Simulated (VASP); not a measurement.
Calculation: LDA (Ceperley-Alder, Perdew-Zunger), VASP's LDA PAW potentials (set 64) (plane waves; VASP).

The input files of a VASP run:

### KPOINTS
```
k-points along high-symmetry lines
12
Line-mode
Reciprocal
  0.000000   0.000000   0.000000 ! GAMMA
  0.500000   0.500000   0.500000 ! T

  0.500000   0.500000   0.500000 ! T
  0.811511   0.188489   0.500000 ! H_2

  0.500000  -0.188489   0.188489 ! H_0
  0.500000   0.000000   0.000000 ! L

  0.500000   0.000000   0.000000 ! L
  0.000000   0.000000   0.000000 ! GAMMA

  0.000000   0.000000   0.000000 ! GAMMA
  0.344245  -0.344245   0.000000 ! S_0

  0.655755   0.000000   0.344245 ! S_2
  0.500000   0.000000   0.500000 ! F

  0.500000   0.000000   0.500000 ! F
  0.000000   0.000000   0.000000 ! GAMMA
```

### POSCAR
```
Cs2O
1
    2.0126868451     1.1620252850     6.4529540415
   -2.0126868451     1.1620252850     6.4529540415
    0.0000000000    -2.3240505701     6.4529540415
Cs O
2 1
Direct
  0.2551456424   0.2551456424   0.2551456424
  0.7448543576   0.7448543576   0.7448543576
  0.0000000000   0.0000000000   0.0000000000
```

**INCAR**
```
SYSTEM = Cs2O
PREC = Accurate
ENCUT = 520
EDIFF = 1E-7
NELM = 100
ALGO = Normal
LREAL = .FALSE.
LASPH = .TRUE.
ISMEAR = 0
SIGMA = 0.05
LMAXMIX = 4
LWAVE = .FALSE.
LCHARG = .FALSE.
LORBIT = 11
ICHARG = 11
```

POTCAR, in this order: Cs_sv O (LDA.64 set). Program: vasp_std. Read from the step before: CHGCAR.

What VASP printed:

OUTCAR:
```
 ion  position               nearest neighbor table
   1  0.255  0.255  0.255-
   2  0.745  0.745  0.745-
   3  0.000  0.000  0.000-
  LATTYP: Found a trigonal (rhomboedric) cell.
 ALAT       =     6.8587044667
 COS(alpha) =     0.8277741917
 Subroutine PRICEL returns:
 Original cell was already a primitive cell.
 Subroutine GETGRP returns: Found 12 space group operations
The static configuration has the point symmetry D_3d.
The dynamic configuration has the point symmetry D_3d.
 Subroutine INISYM returns: Found 12 space group operations
   k-points           NKPTS =     84   k-points in BZ     NKDIM =     84   number of bands    NBANDS=     16
   number of dos      NEDOS =    301   number of ions     NIONS =      3
   total plane-waves  NPLWV = 157464
   dimension x,y,z NGX =    54 NGY =   54 NGZ =   54
   dimension x,y,z NGXF=   108 NGYF=  108 NGZF=  108
   ions per type =               2   1
   PREC   = accura    normal or accurate (medium, high low for compatibility)
   ISTART =      0    job   : 0-new  1-cont  2-samecut
   ICHARG =     11    charge: 1-file 2-atom 10-const
   ISPIN  =      1    spin polarized calculation?
   LNONCOLLINEAR =      F non collinear calculations
   LSORBIT =      F    spin-orbit coupling
...
```

File OSZICAR:
```
       N       E                     dE             d eps       ncg     rms          rms(c)
DAV:   1     0.143947625774E+03    0.14395E+03   -0.10566E+04  2688   0.128E+03
DAV:   2    -0.528594987997E+00   -0.14448E+03   -0.14225E+03  3776   0.221E+02
DAV:   3    -0.105422955145E+02   -0.10014E+02   -0.98888E+01  3256   0.638E+01
DAV:   4    -0.106473733114E+02   -0.10508E+00   -0.10507E+00  3512   0.680E+00
DAV:   5    -0.106479608306E+02   -0.58752E-03   -0.58751E-03  3480   0.492E-01
DAV:   6    -0.106479653871E+02   -0.45565E-05   -0.45564E-05  3584   0.468E-02
DAV:   7    -0.106479654447E+02   -0.57628E-07   -0.57620E-07  3648   0.487E-03
   1 F= -.10647965E+02 E0= -.10647965E+02  d E =-.263143E-17
```

### OUTCAR
```
 val. band max:        2.0500884189   @ k =   0.5000   0.0000   0.0000

 cond. band min:       3.3396719115   @ k =   0.0000   0.0000   0.0000



 k-point     1 :       0.0000    0.0000    0.0000
  band No.  band energies     occupation
      1     -19.4016      2.00000
      2     -18.9838      2.00000
      3     -12.4687      2.00000
      4      -6.6222      2.00000
      5      -5.3917      2.00000
      6      -5.3917      2.00000
      7      -5.1894      2.00000
      8      -5.1894      2.00000
      9      -5.1401      2.00000
     10       1.0421      2.00000
     11       1.3927      2.00000
     12       1.3927      2.00000
     13       3.3397      0.00000
     14       5.7575      0.00000
     15       7.2680      0.00000
     16       7.2745      0.00000

 k-point     2 :       0.0455    0.0455    0.0455
  band No.  band energies     occupation
      1     -19.4000      2.00000
      2     -18.9857      2.00000
      3     -12.4680      2.00000
      4      -6.6166      2.00000
      5      -5.3907      2.00000
      6      -5.3907      2.00000
      7      -5.1905      2.00000
      8      -5.1905      2.00000
      9      -5.1489      2.00000
     10       1.0400      2.00000
     11       1.3931      2.00000
     12       1.3931      2.00000
     13       3.3595      0.00000
     14       5.7522      0.00000
     15       7.2765      0.00000
     16       7.2811      0.00000

 k-point     3 :       0.0909    0.0909    0.0909
  band No.  band energies     occupation
      1     -19.3953      2.00000
      2     -18.9913      2.00000
      3     -12.4660      2.00000
      4      -6.6001      2.00000
      5      -5.3878      2.00000
      6      -5.3878      2.00000
      7      -5.1937      2.00000
      8      -5.1937      2.00000
      9      -5.1751      2.00000
     10       1.0342      2.00000
     11       1.3943      2.00000
     12       1.3943      2.00000
     13       3.4178      0.00000
     14       5.7361      0.00000
...
```

The density is held fixed in this step, so its total energy and stress have no physical meaning. Unless said otherwise, spin-orbit coupling is left out, though it shifts the bands of the heavy elements here.

The structure comes from a computed database's Cs2O entry (R-3m); how it stands against other phases isn't given here. It was relaxed first, which changed the volume by -11 %.
